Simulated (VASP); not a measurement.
These are PBE GGA with D4 dispersion, VASP's PBE PAW potentials (set 64) (plane waves; VASP 6.6.1) values and carry that method's errors.

A VASP calculation is set up with these files.

INCAR:
```
# general
SYSTEM  = Ni3Si
PREC    = Accurate
ENCUT   = 520   # plane-wave cut-off (eV)
LREAL   = .FALSE.
LASPH   = .TRUE.   # aspherical one-centre terms
ICHARG  = 11   # fixed density

# electronic loop
EDIFF   = 1E-7   # SCF stop (eV)
NELM    = 100   # most electronic steps
ALGO    = Normal   # blocked Davidson
LMAXMIX = 4

# smearing
ISMEAR  = 0
SIGMA   = 0.05

# functional
GGA     = PE
IVDW    = 13

# output
LWAVE   = .FALSE.
LCHARG  = .FALSE.
LORBIT  = 11
```

**KPOINTS**
```
k-points along high-symmetry lines
15
Line-mode
Reciprocal
  0.000000   0.000000   0.000000 ! GAMMA
  0.000000   0.500000   0.000000 ! X

  0.000000   0.500000   0.000000 ! X
  0.500000   0.500000   0.000000 ! M

  0.500000   0.500000   0.000000 ! M
  0.000000   0.000000   0.000000 ! GAMMA

  0.000000   0.000000   0.000000 ! GAMMA
  0.500000   0.500000   0.500000 ! R

  0.500000   0.500000   0.500000 ! R
  0.000000   0.500000   0.000000 ! X

  0.500000   0.500000   0.500000 ! R
  0.500000   0.500000   0.000000 ! M
```

**POSCAR**
```
Ni3Si
3.4708470
  1.0000001078   0.0000000000   0.0000000000
  0.0000000000   1.0000001078   0.0000000000
  0.0000000000   0.0000000000   1.0000001078
Si Ni
1 3
direct
  0.0000000000   0.0000000000   0.0000000000
  0.0000000000   0.5000000000   0.5000000000
  0.5000000000   0.0000000000   0.5000000000
  0.5000000000   0.5000000000   0.0000000000
```

POTCAR, in this order: Si Ni (PBE.64 set). Program: vasp_std. Read from the step before: CHGCAR.

The resulting files:

OSZICAR:
```
       N       E                     dE             d eps       ncg     rms          rms(c)
DAV:   1     0.193524574349E+03    0.19352E+03   -0.16191E+04  3796   0.222E+03
DAV:   2    -0.132307722062E+02   -0.20676E+03   -0.19989E+03  3780   0.370E+02
DAV:   3    -0.224407849230E+02   -0.92100E+01   -0.88224E+01  4120   0.104E+02
DAV:   4    -0.226258822685E+02   -0.18510E+00   -0.18444E+00  4311   0.128E+01
DAV:   5    -0.226327241413E+02   -0.68419E-02   -0.68390E-02  4880   0.227E+00
DAV:   6    -0.226330071101E+02   -0.28297E-03   -0.28297E-03  5092   0.409E-01
DAV:   7    -0.226330151342E+02   -0.80241E-05   -0.80242E-05  5041   0.532E-02
DAV:   8    -0.226330152954E+02   -0.16123E-06   -0.15967E-06  3381   0.544E-03
DAV:   9    -0.226330152994E+02   -0.39822E-08   -0.51057E-08  2809   0.141E-03
   1 F= -.24657760E+02 E0= -.24655114E+02  d E =-.529254E-02
```

**OUTCAR**
```
 val. band max:       11.0866617538   @ k =   0.1071   0.1071   0.0000

 cond. band min:      11.1033530353   @ k =   0.0714   0.5000   0.0000



 k-point     1 :       0.0000    0.0000    0.0000
  band No.  band energies     occupation
      1      -1.0536      2.00000
      2       6.0552      2.00000
      3       6.8819      2.00000
      4       6.8819      2.00000
      5       7.4259      2.00000
      6       7.4259      2.00000
      7       7.4259      2.00000
      8       9.5001      2.00000
      9       9.5001      2.00000
     10       9.5001      2.00000
     11      10.1941      2.00000
     12      10.1941      2.00000
     13      10.1941      2.00000
     14      10.4721      2.00000
     15      10.4721      2.00000
     16      10.8073      2.00000
     17      11.1566      0.06588
     18      11.1566      0.06588
     19      11.1566      0.06588
     20      16.2314      0.00000
     21      17.5860      0.00000

 k-point     2 :       0.0000    0.0357    0.0000
  band No.  band energies     occupation
      1      -1.0383      2.00000
      2       6.0599      2.00000
      3       6.8603      2.00000
      4       6.8930      2.00000
      5       7.4248      2.00000
      6       7.4248      2.00000
      7       7.4305      2.00000
      8       9.4603      2.00000
      9       9.4603      2.00000
     10       9.4950      2.00000
     11      10.1320      2.00000
     12      10.2195      2.00000
     13      10.2195      2.00000
     14      10.4725      2.00000
     15      10.4832      2.00000
     16      10.8009      2.00000
     17      11.1566      0.06582
     18      11.1844      0.00868
     19      11.1844      0.00868
     20      16.2747      0.00000
     21      17.5826      0.00000

 k-point     3 :       0.0000    0.0714    0.0000
  band No.  band energies     occupation
      1      -0.9923      2.00000
      2       6.0715      2.00000
      3       6.7961      2.00000
      4       6.9260      2.00000
...
```

The density is held fixed in this step, so its total energy and stress have no physical meaning.

The compound is Ni3Si in the L1_2 structure. It was relaxed first. The run is not spin-polarised, so no magnetic state was tried. It gives a metal: the "val. band max" and "cond. band min" in the OUTCAR are only the sampled levels next to the Fermi level, not the edges of a gap.
